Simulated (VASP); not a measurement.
Output of a VASP run:

File OSZICAR:
```
       N       E                     dE             d eps       ncg     rms          rms(c)
DAV:   1     0.774926750329E+01    0.77493E+01   -0.30727E+03   752   0.735E+02
DAV:   2    -0.870682254753E+01   -0.16456E+02   -0.15813E+02  1056   0.767E+01
DAV:   3    -0.897966711815E+01   -0.27284E+00   -0.27288E+00  1040   0.110E+01
DAV:   4    -0.898061323730E+01   -0.94612E-03   -0.94610E-03  1160   0.657E-01
DAV:   5    -0.898061732688E+01   -0.40896E-05   -0.40900E-05  1040   0.238E-02    0.478E+00
DAV:   6    -0.833770487248E+01    0.64291E+00   -0.11994E+00   816   0.515E+00    0.297E+00
DAV:   7    -0.820632347694E+01    0.13138E+00   -0.51101E-01   952   0.340E+00    0.132E+00
DAV:   8    -0.820083803702E+01    0.54854E-02   -0.17364E-02   896   0.906E-01    0.152E-01
DAV:   9    -0.820041729550E+01    0.42074E-03   -0.16830E-03  1000   0.213E-01    0.984E-02
DAV:  10    -0.820042788100E+01   -0.10586E-04   -0.44741E-05  1000   0.556E-02    0.980E-02
DAV:  11    -0.820041120202E+01    0.16679E-04   -0.51948E-06  1088   0.161E-02    0.118E-02
DAV:  12    -0.820041101133E+01    0.19069E-06   -0.19464E-07   552   0.353E-03
   1 F= 0.37233614E+01 E0= 0.37234774E+01  d E =0.372336E+01
```

**OUTCAR**
```
------------------------ aborting loop because EDIFF is reached ----------------------------------------
  FORCE on cell =-STRESS in cart. coord.  units (eV):
  Direction    XX          YY          ZZ          XY          YZ          ZX
  --------------------------------------------------------------------------------------
  Total       11.9065597     11.9065597     11.9065597      0.0000000      0.0000000      0.0000000
  in kB      449.3503975    449.3503975    449.3503975      0.0000000      0.0000000      0.0000000
  external PRESSURE =      -0.6496025 kB  Pullay stress =     450.0000000 kB
  volume of cell :       42.45
      direct lattice vectors                 reciprocal lattice vectors
     0.000000000  2.768814861  2.768814861    -0.180582677  0.180582677  0.180582677
     2.768814861  0.000000000  2.768814861     0.180582677 -0.180582677  0.180582677
     2.768814861  2.768814861  0.000000000     0.180582677  0.180582677 -0.180582677
  FREE ENERGIE OF THE ION-ELECTRON SYSTEM (eV)
  ---------------------------------------------------
  free  energy   TOTEN  =        -8.2004110113 eV

  energy  without entropy=       -8.2000631148  energy(sigma->0) =       -8.20029505
  enthalpy is  TOTEN    =         3.7233614254 eV   P V=       11.9237724367

 reached required accuracy - stopping structural energy minimisation
```
(Selected blocks of OUTCAR.)

### POSCAR
```
Mg2Si
1
    0.0000000000     2.7688148613     2.7688148613
    2.7688148613     0.0000000000     2.7688148613
    2.7688148613     2.7688148613    -0.0000000000
Mg Si
2 1
Direct
  0.2500000000   0.2500000000   0.2500000000
  0.7500000000   0.7500000000   0.7500000000
  1.0000000000   0.0000000000   0.0000000000
```

Reconstruct the remaining input files.

This is not unique; one that fits is the input of the run itself, LDA (Ceperley-Alder, Perdew-Zunger), plane waves, VASP's LDA PAW potentials (set 64).

### KPOINTS
```
Automatic mesh
0
Gamma
10 10 10
0 0 0
```

INCAR:
```
! general
SYSTEM   =  Mg2Si
PREC     =  Accurate
ENCUT    =  500   ! plane-wave cut-off (eV)
LREAL    =  F
LASPH    =  T   ! aspherical one-centre terms

! electronic loop
EDIFF    =  1E-6
NELM     =  100
ALGO     =  Normal   ! blocked Davidson

! smearing
ISMEAR   =  1   ! Methfessel-Paxton
SIGMA    =  0.1   ! width (eV)

! ions
IBRION   =  2   ! conjugate gradients
NSW      =  40   ! most ionic steps
ISIF     =  3   ! ions, shape and volume
EDIFFG   =  -0.02   ! ionic stop
PSTRESS  =  450   ! kbar

! output
LWAVE    =  F
LCHARG   =  F
```

POTCAR, in this order: Mg Si (LDA.64 set). Program: vasp_std.

The compound is Mg2Si in the antifluorite structure. It was relaxed first under an external pressure of 45 GPa.
